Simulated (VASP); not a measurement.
```
CELL_PARAMETERS angstrom
      1.55665    -2.69620     0.00000
      1.55665     2.69620     0.00000
      0.00000     0.00000     4.98373
ATOMIC_POSITIONS crystal
  Al 0.66667 0.33333 0.50002
  Al 0.33333 0.66667 0.00002
  N  0.66667 0.33333 0.88699
  N  0.33333 0.66667 0.38198
```

Computed with PBEsol GGA, VASP's PBE PAW potentials (set 64) (plane waves; VASP). Settings: 600 eV cut-off, 8×8×4 Γ-centred mesh, Gaussian smearing of 0.050 eV, potentials Al N.

Q: Which forces act on the atoms, in eV/Å?

A: 
| atom | Fx | Fy | Fz |
|---|---|---|---|
| Al1 | 0.000 | 0.000 | 0.141 |
| Al2 | 0.000 | 0.000 | 0.152 |
| N3 | 0.000 | 0.000 | -0.465 |
| N4 | 0.000 | 0.000 | 0.173 |

Q: Give the stress tensor in GPa (positive for a compressed cell).

A: 
```
 0.48   0.00   0.00
 0.00   0.48   0.00
 0.00   0.00  -1.22
```
The pressure is its mean diagonal, -0.09 GPa.

The compound is AlN in the wurtzite structure. This cell was strained or had an atom moved on purpose.
